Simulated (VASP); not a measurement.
Output of a VASP run:

File OUTCAR:
```
 ion  position               nearest neighbor table
   1  0.000  0.000  0.000-   2 2.67   3 2.67   2 2.67   3 2.67   3 2.67   2 2.67
   2  0.333  0.667  0.233-   1 2.67   1 2.67   1 2.67
   3  0.667  0.333  0.767-   1 2.67   1 2.67   1 2.67
  LATTYP: Found a hexagonal cell.
 ALAT       =     3.8226675979
 C/A-ratio  =     1.6773943414
 Subroutine PRICEL returns:
 Original cell was already a primitive cell.
 Subroutine GETGRP returns: Found 12 space group operations
The static configuration has the point symmetry D_3d.
The dynamic configuration has the point symmetry D_3d.
 Subroutine INISYM returns: Found 12 space group operations
 Subroutine IBZKPT returns following result:
 Found     17 irreducible k-points:

 Following reciprocal coordinates:
            Coordinates               Weight
  0.000000  0.000000  0.000000      1.000000
  0.166667 -0.000000  0.000000      6.000000
  0.333333  0.000000  0.000000      6.000000
  0.500000  0.000000  0.000000      3.000000
  0.166667  0.166667  0.000000      6.000000
  0.333333  0.166667  0.000000     12.000000
  0.333333  0.333333  0.000000      2.000000
  0.000000  0.000000  0.333333      2.000000
  0.166667 -0.000000  0.333333      6.000000
  0.000000  0.166667  0.333333      6.000000
  0.333333  0.000000  0.333333      6.000000
  0.000000  0.333333  0.333333      6.000000
  0.500000  0.000000  0.333333      6.000000
  0.166667  0.166667  0.333333     12.000000
  0.333333  0.166667  0.333333     12.000000
 -0.166667  0.500000  0.333333     12.000000
  0.333333  0.333333  0.333333      4.000000
   k-points           NKPTS =     17   k-points in BZ     NKDIM =     17   number of bands    NBANDS=     12
   number of dos      NEDOS =    301   number of ions     NIONS =      3
   total plane-waves  NPLWV =  32928
   dimension x,y,z NGX =    28 NGY =   28 NGZ =   42
   dimension x,y,z NGXF=    56 NGYF=   56 NGZF=   84
   ions per type =               1   2
   PREC   = accura    normal or accurate (medium, high low for compatibility)
   ISTART =      0    job   : 0-new  1-cont  2-samecut
   ICHARG =      2    charge: 1-file 2-atom 10-const
   ISPIN  =      1    spin polarized calculation?
   LNONCOLLINEAR =      F non collinear calculations
   LSORBIT =      F    spin-orbit coupling
   INIWAV =      1    electr: 0-lowe 1-rand  2-diag
   ENCUT  =  400.0 eV  29.40 Ry    5.42 a.u.   6.23  6.23 10.46*2*pi/ulx,y,z
   NELM   =    100;   NELMIN=  2; NELMDL= -5     # of ELM steps
   EDIFF  = 0.1E-05   stopping-criterion for ELM
   LREAL  =      F    real-space projection
   NLSPLINE    = F    spline interpolate recip. space projectors
   LMAXMIX     =    4 max onsite mixed and CHGCAR
   VOSKOWN=      0    Vosko Wilk Nusair interpolation
   EDIFFG = -.2E-01   stopping-criterion for IOM
   NSW    =     60    number of steps for IOM
   NBLOCK =      1;   KBLOCK =     60    inner block; outer block
   IBRION =      2    ionic relax: 0-MD 1-quasi-New 2-CG
   NFREE  =      1    steps in history (QN), initial steepest desc. (CG)
   ISIF   =      3    stress and relaxation
   ISYM   =      2    0-nonsym 1-usesym 2-fastsym
   TEIN   =    0.0    initial temperature
   TEBEG  =    0.0;   TEEND  =   0.0 temperature during run
   SMASS  =  -3.00    Nose mass-parameter (am)
   PSTRESS=    0.0 pullay stress
   NELECT =      16.0000    total number of electrons
   EFERMI =   0.00;   METHOD = LEGACY
   ISMEAR =     0;   SIGMA  =   0.05  broadening in eV -4-tet -1-fermi 0-gaus
   IALGO  =     38    algorithm
   LDIAG  =      T    sub-space diagonalisation (order eigenvalues)
   IMIX   =      4    mixing-type and parameters
     AMIX     =   0.40;   BMIX     =  1.00
     AMIX_MAG =   1.60;   BMIX_MAG =  1.00
     AMIN     =   0.10
   METAGGA = R2SCAN    functional components
   VOSKOWN =     0    Vosko Wilk Nusair interpolation
   LHFCALC =     F    Hartree Fock is set to
   LHFONE  =     F    Hartree Fock one center treatment
   AEXX    =    0.0000 exact exchange contribution
...
```

OSZICAR:
```
...
DAV:  15    -0.358152927651E+02   -0.48060E-06   -0.78134E-10   240   0.351E-04
   2 F= -.35815293E+02 E0= -.35815293E+02  d E =-.134103E-02
       N       E                     dE             d eps       ncg     rms          rms(c)
DAV:   1    -0.358153431010E+02   -0.50817E-04   -0.10019E-03   448   0.218E-01    0.357E-02
DAV:   2    -0.358153142085E+02    0.28892E-04   -0.60247E-05   432   0.526E-02    0.139E-02
DAV:   3    -0.358152910986E+02    0.23110E-04   -0.27120E-05   424   0.350E-02    0.587E-03
DAV:   4    -0.358153182179E+02   -0.27119E-04   -0.29467E-06   416   0.220E-02    0.219E-03
DAV:   5    -0.358152835403E+02    0.34678E-04   -0.14751E-06   288   0.165E-02    0.592E-04
DAV:   6    -0.358153141575E+02   -0.30617E-04   -0.69200E-07   272   0.109E-02    0.460E-04
DAV:   7    -0.358152972900E+02    0.16867E-04   -0.26377E-07   284   0.591E-03    0.205E-04
DAV:   8    -0.358153013056E+02   -0.40156E-05   -0.20315E-08   228   0.146E-03    0.107E-04
DAV:   9    -0.358153021945E+02   -0.88888E-06   -0.81511E-09   228   0.115E-03
   3 F= -.35815302E+02 E0= -.35815302E+02  d E =-.135046E-02
       N       E                     dE             d eps       ncg     rms          rms(c)
DAV:   1    -0.358154794356E+02   -0.17813E-03   -0.11522E-02   468   0.729E-01    0.435E-02
DAV:   2    -0.358154172992E+02    0.62136E-04   -0.35250E-04   480   0.150E-01    0.214E-02
DAV:   3    -0.358154684219E+02   -0.51123E-04   -0.70486E-05   416   0.861E-02    0.129E-02
DAV:   4    -0.358154467247E+02    0.21697E-04   -0.10540E-05   448   0.317E-02    0.509E-03
DAV:   5    -0.358154628326E+02   -0.16108E-04   -0.10857E-06   348   0.117E-02    0.302E-03
DAV:   6    -0.358154465933E+02    0.16239E-04   -0.11573E-06   292   0.112E-02    0.650E-04
DAV:   7    -0.358154596729E+02   -0.13080E-04   -0.29975E-07   232   0.581E-03    0.378E-04
DAV:   8    -0.358154474179E+02    0.12255E-04   -0.16242E-07   216   0.461E-03    0.231E-04
DAV:   9    -0.358154586125E+02   -0.11195E-04   -0.10520E-07   216   0.377E-03    0.923E-05
DAV:  10    -0.358154560920E+02    0.25205E-05   -0.61714E-09   216   0.771E-04    0.857E-05
DAV:  11    -0.358154566193E+02   -0.52721E-06   -0.10987E-09   216   0.338E-04
   4 F= -.35815457E+02 E0= -.35815457E+02  d E =-.154425E-03
       N       E                     dE             d eps       ncg     rms          rms(c)
DAV:   1    -0.358156790738E+02   -0.22298E-03   -0.51970E-02   468   0.155E+00    0.922E-02
DAV:   2    -0.358154511994E+02    0.22787E-03   -0.15895E-03   480   0.319E-01    0.454E-02
DAV:   3    -0.358155958433E+02   -0.14464E-03   -0.31755E-04   408   0.182E-01    0.275E-02
DAV:   4    -0.358155683799E+02    0.27463E-04   -0.47932E-05   448   0.678E-02    0.108E-02
DAV:   5    -0.358155996772E+02   -0.31297E-04   -0.52244E-06   488   0.251E-02    0.675E-03
DAV:   6    -0.358155689395E+02    0.30738E-04   -0.51460E-06   428   0.230E-02    0.196E-03
DAV:   7    -0.358155908699E+02   -0.21930E-04   -0.78188E-07   284   0.109E-02    0.105E-03
DAV:   8    -0.358155722569E+02    0.18613E-04   -0.40682E-07   268   0.746E-03    0.405E-04
DAV:   9    -0.358155895861E+02   -0.17329E-04   -0.24265E-07   244   0.568E-03    0.131E-04
DAV:  10    -0.358155878305E+02    0.17556E-05   -0.19222E-08   220   0.155E-03    0.229E-04
DAV:  11    -0.358155897145E+02   -0.18840E-05   -0.80477E-09   208   0.106E-03    0.186E-04
DAV:  12    -0.358155887729E+02    0.94166E-06   -0.41200E-09   204   0.737E-04
   5 F= -.35815589E+02 E0= -.35815589E+02  d E =-.286578E-03
```

OUTCAR:
```
------------------------ aborting loop because EDIFF is reached ----------------------------------------
  FORCE on cell =-STRESS in cart. coord.  units (eV):
  Direction    XX          YY          ZZ          XY          YZ          ZX
  --------------------------------------------------------------------------------------
  Total       -0.0125390     -0.0125390      0.0507341      0.0000000      0.0000000     -0.0000000
  in kB       -0.2442401     -0.2442401      0.9882232      0.0000000      0.0000000     -0.0000000
  external PRESSURE =       0.1665810 kB  Pullay stress =       0.0000000 kB
  volume of cell :       82.25
      direct lattice vectors                 reciprocal lattice vectors
     3.845513479 -0.000000000 -0.000000000     0.260043296  0.150136068 -0.000000000
    -1.922756740  3.330312349  0.000000000     0.000000000  0.300272135  0.000000000
     0.000000000 -0.000000000  6.422678867     0.000000000 -0.000000000  0.155698272
 POSITION                                       TOTAL-FORCE (eV/Angst)
 -----------------------------------------------------------------------------------
     -1.92276      3.33031      6.42268        -0.000000      0.000000      0.000000
     -0.00000      2.22021      1.49330         0.000000     -0.000000     -0.008608
      1.92276      1.11010      4.92938         0.000000      0.000000      0.008608
 -----------------------------------------------------------------------------------
    total drift:                               -0.000000      0.000000      0.000000
  FREE ENERGIE OF THE ION-ELECTRON SYSTEM (eV)
  ---------------------------------------------------
  free  energy   TOTEN  =       -35.8155887729 eV

  energy  without entropy=      -35.8155887729  energy(sigma->0) =      -35.81558877

 reached required accuracy - stopping structural energy minimisation
```
(Selected blocks of OUTCAR.)

File POSCAR:
```
MgBr2
1
    3.8226675979     0.0000000000    -0.0000000000
   -1.9113337990     3.3105272361    -0.0000000000
    0.0000000000     0.0000000000     6.4121209977
Mg Br
1 2
Direct
  1.0000000000   0.0000000000   1.0000000000
  0.3333330000   0.6666670000   0.2332216659
  0.6666670000   0.3333330000   0.7667783341
```

### Question
Write an INCAR and KPOINTS that could have produced this output.

### Answer
Several could match; the one computed here: the input of the run itself, r2SCAN meta-GGA, plane waves, VASP's PBE PAW potentials (set 64).

### INCAR
```
PREC  =  Accurate
LMIXTAU  =  .True.
LASPH  =  .True.   # aspherical one-centre terms
NSW  =  60   # most ionic steps
EDIFFG  =  -0.02   # ionic stop
ISIF  =  3   # ions, shape and volume
LREAL  =  .False.   # projection in real space or not
IBRION  =  2   # conjugate gradients
NELM  =  100   # most electronic steps
ALGO  =  Normal
METAGGA  =  R2SCAN
SYSTEM  =  MgBr2
EDIFF  =  1E-6
ENCUT  =  400
ISMEAR  =  0
LMAXMIX  =  4
LWAVE  =  .False.
LCHARG  =  .False.
SIGMA  =  0.05   # width (eV)
```

KPOINTS:
```
K-points
0
gamma
 6 6 3
```

POTCAR, in this order: Mg Br (PBE.64 set). Program: vasp_std.

The structure comes from a computed database's MgBr2 entry (P-3m1); how it stands against other phases isn't given here. This run relaxes it. Symmetry was kept, so distortions that lower it aren't found. The start is the result of an earlier pass.
